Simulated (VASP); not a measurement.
# PbSe2 in VASP: single point with LDA

Aim: the single point of PbSe2 with LDA.

Program: VASP 6.6.1. These are calculated values, not measurements. Logs are shortened: lines on timing, memory, paths and dates and some standing lists are left out, and cuts for length are marked.

### Step 1. The cell of the first run

The cell holds a sheet with vacuum, 3 atoms: a = 3.774 Å, b = 3.774 Å, c = 30.460 Å, α = 90.00°, β = 90.00°, γ = 120.00°.

### Step 2. Single point, LDA

INCAR reads:

```
PREC     = Accurate       # precision mode
ENCUT    = 520            # plane-wave cutoff, eV
EDIFF    = 1E-6           # SCF threshold, eV
ISMEAR   = 1              # smearing method
SIGMA    = 0.15           # smearing width, eV
LREAL    = False          # projectors in reciprocal space
LASPH    = True           # aspherical terms in the spheres
NELM     = 100            # most SCF steps
ALGO     = Normal         # electronic algorithm
ISIF     = 2              # what is computed and relaxed
LWAVE    = False          # write WAVECAR
LCHARG   = False          # write CHGCAR
LDIPOL   = True         
IDIPOL   = 3            
DIPOL    = 0.5 0.5 0.328
NBANDS   = 20             # bands
```

KPOINTS reads:

```
regular mesh
0
Gamma
  12 12 1
```

POSCAR reads:

```
PbSe2
1.0
    3.7739076425      0.0000000000      0.0000000000
   -1.8869538212      3.2682998899      0.0000000000
    0.0000000000      0.0000000000     30.4600000000
Pb Se
1 2
Direct
    0.3333333333      0.6666666667      0.3282994091
    0.6775372900      0.4230371580      0.3875029088
    0.6557960433      0.2436295086      0.2690959093
```

Potentials or basis: VASP PAW LDA potentials, release 64 (Pb_d, Se).

Launch:

```sh
$ cat potpaw_LDA.64/Pb_d/POTCAR potpaw_LDA.64/Se/POTCAR > POTCAR
$ mpirun -np 1 vasp_std > vasp.out
```

OUTCAR:

```text
PREC = Accurate
   ENCUT = 520
   EDIFF = 1E-6
   ISMEAR = 1
   LREAL = False
   LASPH = True
   NELM = 100
   ISIF = 2

 ion  position               nearest neighbor table
   1  0.333  0.667  0.328-   3 2.61   2 2.64   2 2.82   3 2.87   3 3.04   2 3.06
   2  0.678  0.423  0.388-   1 2.64   1 2.82   1 3.06
   3  0.656  0.244  0.269-   1 2.61   1 2.87   1 3.04

  LATTYP: Found a hexagonal cell.
 ALAT       =     3.7739076425
 C/A-ratio  =     8.0712097077

  Lattice vectors:

 A1 = (   3.7739076425,   0.0000000000,   0.0000000000)
 A2 = (  -1.8869538212,   3.2682998899,   0.0000000000)
 A3 = (   0.0000000000,   0.0000000000,  30.4600000000)

Analysis of symmetry for initial positions (statically):
=====================================================================
 Subroutine PRICEL returns:
 Original cell was already a primitive cell.

 Routine SETGRP: Setting up the symmetry group for a
 hexagonal supercell.

 Subroutine GETGRP returns: Found  1 space group operations
 (whereof  1 operations were pure point group operations)
 out of a pool of 24 trial point group operations.

The static configuration has the point symmetry C_1 .

Analysis of symmetry for dynamics (positions and initial velocities):
=====================================================================
 Subroutine PRICEL returns:
 Original cell was already a primitive cell.

 Routine SETGRP: Setting up the symmetry group for a
 hexagonal supercell.

 Subroutine GETGRP returns: Found  1 space group operations
 (whereof  1 operations were pure point group operations)
 out of a pool of 24 trial point group operations.

The dynamic configuration has the point symmetry C_1 .

 Subroutine INISYM returns: Found  1 space group operations
 (whereof  1 operations are pure point group operations),
 and found     1 'primitive' translations

----------------------------------------------------------------------------------------

                                     Primitive cell

  volume of cell :     375.7016

  direct lattice vectors                    reciprocal lattice vectors
     3.773907643  0.000000000  0.000000000     0.264977338  0.152984737  0.000000000
    -1.886953821  3.268299890  0.000000000     0.000000000  0.305969475  0.000000000
     0.000000000  0.000000000 30.460000000     0.000000000  0.000000000  0.032829941

  length of vectors
     3.773907643  3.773907642 30.460000000     0.305969475  0.305969475  0.032829941

  position of ions in fractional coordinates (direct lattice)
     0.333333333  0.666666667  0.328299409
     0.677537290  0.423037158  0.387502909
     0.655796043  0.243629509  0.269095909

  ion indices of the primitive-cell ions
   primitive index   ion index
                 1           1
                 2           2
                 3           3

----------------------------------------------------------------------------------------

 KPOINTS: regular mesh

Automatic generation of k-mesh.
 Grid dimensions read from file:
 generate k-points for:   12   12    1

 Generating k-lattice:

  Cartesian coordinates                     Fractional coordinates (reciprocal lattice)
     0.022081445  0.012748728  0.000000000     0.083333333  0.000000000  0.000000000
     0.000000000  0.025497456  0.000000000     0.000000000  0.083333333  0.000000000
     0.000000000  0.000000000  0.032829941     0.000000000  0.000000000  1.000000000

  Length of vectors
     0.025497456  0.025497456  0.032829941

  Shift w.r.t. Gamma in fractional coordinates (k-lattice)
     0.000000000  0.000000000  0.000000000

 Subroutine IBZKPT returns following result:
 ===========================================

 Found     74 irreducible k-points:

 Following reciprocal coordinates:
            Coordinates               Weight
  0.000000  0.000000  0.000000      1.000000
  0.083333  0.000000  0.000000      2.000000
  0.000000  0.083333  0.000000      2.000000
 -0.083333  0.083333  0.000000      2.000000
  0.166667  0.000000  0.000000      2.000000
  0.000000  0.166667  0.000000      2.000000
[... 16 lines left out ...]
  0.166667  0.083333  0.000000      2.000000
 -0.083333  0.250000  0.000000      2.000000
 [... further k-points ...]
   k-points           NKPTS =     74   k-points in BZ     NKDIM =     74   number of bands    NBANDS=     20
   number of dos      NEDOS =    301   number of ions     NIONS =      3
   total plane-waves  NPLWV = 188160
   dimension x,y,z NGX =    28 NGY =   28 NGZ =  240
   dimension x,y,z NGXF=    56 NGYF=   56 NGZF=  480
   ions per type =               1   2
   NGX,Y,Z   is equivalent  to a cutoff of  12.33, 12.33, 13.10 a.u.
   NGXF,Y,Z  is equivalent  to a cutoff of  24.67, 24.67, 26.20 a.u.
 SYSTEM =  unknown system
   PREC   = accura    normal or accurate (medium, high low for compatibility)
   ISTART =      0    job   : 0-new  1-cont  2-samecut
   ICHARG =      2    charge: 1-file 2-atom 10-const
   ISPIN  =      1    spin polarized calculation?
   LNONCOLLINEAR =      F non collinear calculations
   LSORBIT =      F    spin-orbit coupling
   LASPH  =      T    aspherical Exc in radial PAW
   ENCUT  =  520.0 eV  38.22 Ry    6.18 a.u.   7.02  7.02 56.64*2*pi/ulx,y,z
   NELM   =    100;   NELMIN=  2; NELMDL= -5     # of ELM steps
   EDIFF  = 0.1E-05   stopping-criterion for ELM
   LREAL  =      F    real-space projection
   EDIFFG = 0.1E-04   stopping-criterion for IOM
   NSW    =      0    number of steps for IOM
   IBRION =     -1    ionic relax: 0-MD 1-quasi-New 2-CG
   NFREE  =      0    steps in history (QN), initial steepest desc. (CG)
   ISIF   =      2    stress and relaxation
   ISYM   =      2    0-nonsym 1-usesym 2-fastsym
   POTIM  = 0.5000    time-step for ionic-motion
   TEBEG  =    0.0;   TEEND  =   0.0 temperature during run
   PSTRESS=    0.0 pullay stress
   NELECT =      26.0000    total number of electrons
   NUPDOWN=      -1.0000    fix difference up-down
   EMIN   =  10.00;   EMAX   =-10.00  energy-range for DOS
   EFERMI =   0.00;   METHOD = LEGACY
   ISMEAR =     1;   SIGMA  =   0.15  broadening in eV -4-tet -1-fermi 0-gaus
   EFERMI_NEDOS =   21; number of points for ismear=-14 and -15
   IALGO  =     38    algorithm
   IMIX   =      4    mixing-type and parameters
     AMIX     =   0.40;   BMIX     =  1.00
     AMIX_MAG =   1.60;   BMIX_MAG =  1.00
  volume/ion in A,a.u.               =     125.23       845.12
  Fermi-wavevector in a.u.,A,eV,Ry     =   0.672127  1.270137  6.146503  0.451755
  Thomas-Fermi vector in A             =   1.748154
   LORBIT       =      0    0 simple, 1 ext, 2 COOP (PROOUT), +10 PAW based schemes
   GGA     = CA    functional components
   LHFCALC =     F    Hartree Fock is set to
   AEXX    =    0.0000 exact exchange contribution
   IVDW    =     0    specifies the selected vdW correction
   LEPSILON=     F    determine dielectric tensor
   LRPA    =     F    only Hartree local field effects (RPA)
 non-spin polarized calculation
 Methfessel and Paxton  Order N= 1 SIGMA  =   0.15
  energy-cutoff  :      520.00
  volume of cell :      375.70
 maximum number of plane-waves:     10173
   NGX = 13   NGY = 13   NGZ =113

 dipolmoment           0.000000      0.000000      0.001343 electrons x Angstroem

 number of electron      26.0000001 magnetization

 dipolmoment           0.000000      0.000000     -0.001007 electrons x Angstroem

 Free energy of the ion-electron system (eV)
  ---------------------------------------------------
  ext. energy  EPLUGINS =         0.00000000
  ---------------------------------------------------
  free energy    TOTEN  =       -11.83292196 eV

  energy without entropy =      -11.83037820  energy(sigma->0) =      -11.83207404

 E-fermi :  -3.6449     XC(G=0):  -2.4842

 val. band max:       -3.6547332427   @ k =   0.5000   0.5000   0.0000
 cond. band min:      -3.6381727154   @ k =   0.0000   0.0000   0.0000
 fundamental gap:      0.0165605272
 Fermi energy:        -3.6449010604

 k-point     1 :       0.0000    0.0000    0.0000
  band No.  band energies     occupation
      1     -20.5829      2.00000
      2     -20.5537      2.00000
      3     -20.5146      2.00000
      4     -20.4552      2.00000
      5     -20.4325      2.00000
      6     -17.6121      2.00000
[... 12 lines left out ...]
     19       1.9638      0.00000
     20       2.1825      0.00000

 k-point     2 :       0.0833    0.0000    0.0000
  band No.  band energies     occupation
      1     -20.5771      2.00000
      2     -20.5596      2.00000
      3     -20.5135      2.00000
      4     -20.4506      2.00000
      5     -20.4431      2.00000
      6     -17.5366      2.00000
[... 12 lines left out ...]
     19       2.0823      0.00000
     20       2.2824      0.00000

 k-point     3 :       0.0000    0.0833    0.0000
  band No.  band energies     occupation
      1     -20.5877      2.00000
      2     -20.5489      2.00000
      3     -20.5144      2.00000
      4     -20.4575      2.00000
      5     -20.4349      2.00000
      6     -17.5370      2.00000
[... 12 lines left out ...]
     19       2.0148      0.00000
     20       2.2815      0.00000

 k-point     4 :      -0.0833    0.0833    0.0000
  band No.  band energies     occupation
      1     -20.5845      2.00000
      2     -20.5530      2.00000
      3     -20.5131      2.00000
      4     -20.4563      2.00000
      5     -20.4366      2.00000
      6     -17.5367      2.00000
[... 429 lines left out ...]
 k-point    23 :       0.1667    0.0833    0.0000
  band No.  band energies     occupation
      1     -20.6009      2.00000
      2     -20.5611      2.00000
      3     -20.5107      2.00000
      4     -20.4699      2.00000
      5     -20.4230      2.00000
      6     -17.1078      2.00000
[... 12 lines left out ...]
     19       2.6020      0.00000
     20       2.8605      0.00000

 k-point    24 :      -0.0833    0.2500    0.0000
  band No.  band energies     occupation
      1     -20.6164      2.00000
      2     -20.5713      2.00000
      3     -20.4884      2.00000
      4     -20.4458      2.00000
      5     -20.4409      2.00000
      6     -17.1083      2.00000
[... 12 lines left out ...]
     19       2.4154      0.00000
     20       2.8503      0.00000

 [... further k-points ...]

------------------------ aborting loop because EDIFF is reached ----------------------------------------

 vacuum level on the upper side and lower side of the slab       (xc-potential included)        -0.014         0.001

  FORCE on cell =-STRESS in cart. coord.  units (eV):
  Direction    XX          YY          ZZ          XY          YZ          ZX
  --------------------------------------------------------------------------------------
  -------------------------------------------------------------------------------------
  Total        0.6525505      1.2499084     -0.6925004     -0.3298247     -0.0145529     -0.0241824
  in kB        2.7827976      5.3302271     -2.9531638     -1.4065357     -0.0620606     -0.1031259
  external PRESSURE =       1.7199536 kB  Pullay stress =       0.0000000 kB

 VOLUME and BASIS-vectors are now :
 -----------------------------------------------------------------------------
  energy-cutoff  :      520.00
  volume of cell :      375.70
      direct lattice vectors                 reciprocal lattice vectors
     3.773907643  0.000000000  0.000000000     0.264977338  0.152984737  0.000000000
    -1.886953821  3.268299890  0.000000000     0.000000000  0.305969475  0.000000000
     0.000000000  0.000000000 30.460000000     0.000000000  0.000000000  0.032829941

 POSITION                                       TOTAL-FORCE (eV/Angst)
 -----------------------------------------------------------------------------------
     -0.00000      2.17887     10.00000        -0.325174     -0.296332      0.046458
      1.75871      1.38261     11.80334         0.155914      0.144181     -0.210764
      2.01520      0.79625      8.19666         0.169260      0.152151      0.164306
 -----------------------------------------------------------------------------------
    total drift:                               -0.000010     -0.000271      0.000219

  FREE ENERGIE OF THE ION-ELECTRON SYSTEM (eV)
  ---------------------------------------------------
  free  energy   TOTEN  =       -11.8329219583 eV

  energy  without entropy=      -11.8303781975  energy(sigma->0) =      -11.83207404

 vacuum level on the upper side and lower side of the slab         2.116         2.131
```

Run time: 8.3 min. Hardware: 1 thread of Intel Xeon 6975P-C (Granite Rapids), shared host; peak memory 0.74 GiB.

What came out:

```yaml
Free_energy: -11.8329 eV
Largest_force: 0.442 eV/Å
Band_gap_on_the_k_mesh: zero (band 13 reaches -3.47 eV, above the bottom of band 14 at -3.74 eV)
```

Forces on the atoms (eV/Å):
```
Pb  -0.325 -0.296  0.046
Se   0.156  0.144 -0.211
Se   0.169  0.152  0.164
```

Levels at points of the mesh, in eV from the Fermi level:
| k point | band 9 | band 10 | band 11 | band 12 | band 13 | band 14 | band 15 | band 16 | band 17 | band 18 |
| --- | --- | --- | --- | --- | --- | --- | --- | --- | --- | --- |
| (0.00, 0.00, 0.00) | -2.16 | -0.57 | -0.39 | 0.01 | 0.17 | 0.39 | 3.43 | 4.82 | 4.96 | 5.33 |
| (0.50, 0.00, 0.00) | -4.03 | -3.89 | -1.87 | -0.90 | -0.53 | -0.10 | 2.75 | 3.23 | 5.65 | 6.97 |
| (0.00, 0.50, 0.00) | -4.14 | -3.60 | -1.98 | -1.11 | -0.54 | -0.02 | 2.58 | 3.84 | 5.13 | 6.44 |
| (0.50, 0.50, 0.00) | -4.12 | -3.66 | -1.95 | -1.04 | -0.58 | -0.01 | 2.61 | 3.67 | 5.28 | 6.55 |

Caveat: spin-orbit coupling is left out, which moves the levels of the heavy elements.
